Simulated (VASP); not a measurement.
All values below come from PBE GGA with D3 dispersion (Becke-Johnson damping), VASP's PBE PAW potentials (set 64) (plane waves; VASP).

A VASP calculation is set up with these files.

### INCAR
```
! general
SYSTEM =TiS2
PREC   =Accurate
ENCUT  =520
LREAL  =.FALSE.
LASPH  =.TRUE.

! electronic loop
EDIFF  =1E-6
NELM   =100
ALGO   =Normal
LMAXMIX=4

! smearing
ISMEAR =1
SIGMA  =0.1

! functional
GGA    =PE
IVDW   =12

! ions
IBRION =2
NSW    =60
ISIF   =3
EDIFFG =-0.02

! output
LWAVE  =.FALSE.
LCHARG =.FALSE.
```

KPOINTS:
```
Automatic mesh
0
Gamma
10 10 5
0 0 0
```

POSCAR:
```
TiS2
1
    1.6726971979    -2.8971968842    -0.0000000000
    1.6726971979     2.8971968842    -0.0000000000
   -0.0000000000    -0.0000000000     5.5606981613
Ti S
1 2
Direct
  0.0000000000   0.0000000000   0.0000000000
  0.3333330000   0.6666670000   0.2581957317
  0.6666670000   0.3333330000   0.7418042683
```

POTCAR, in this order: Ti_sv S (PBE.64 set). Program: vasp_std.

### Question
What does the run give for the energy per atom (σ→0), dispersion energy, volume per atom, band gap (on the k-mesh)?

### Answer

```
Item                                                        Result
------------------------  ----------------------------------------
energy per atom (σ→0)                       -678.8 kJ/mol of atoms
dispersion energy                                        -1.233 eV
band gap (on the k-mesh)  none (metal, semimetal or under 0.01 eV)
volume per atom                                      17.94 Å³/atom
```

File OSZICAR:
```
...
DAV:   8    -0.198728271373E+02   -0.12555E-06   -0.37998E-07   944   0.431E-03
   9 F= -.21106441E+02 E0= -.21106655E+02  d E =-.110578E-03
       N       E                     dE             d eps       ncg     rms          rms(c)
DAV:   1    -0.198730441832E+02   -0.21717E-03   -0.47363E-04  1952   0.178E-01    0.224E-02
DAV:   2    -0.198730432855E+02    0.89778E-06   -0.91147E-05  2048   0.856E-02    0.146E-02
DAV:   3    -0.198730406505E+02    0.26349E-05   -0.31077E-05  2336   0.418E-02    0.582E-03
DAV:   4    -0.198730401765E+02    0.47398E-06   -0.31575E-06  1528   0.162E-02
  10 F= -.21106444E+02 E0= -.21106656E+02  d E =-.112942E-03
```

The compound is TiS2 in the 1T layered structure. This run relaxes it. Symmetry was kept, so distortions that lower it aren't found. The start is the result of an earlier pass.
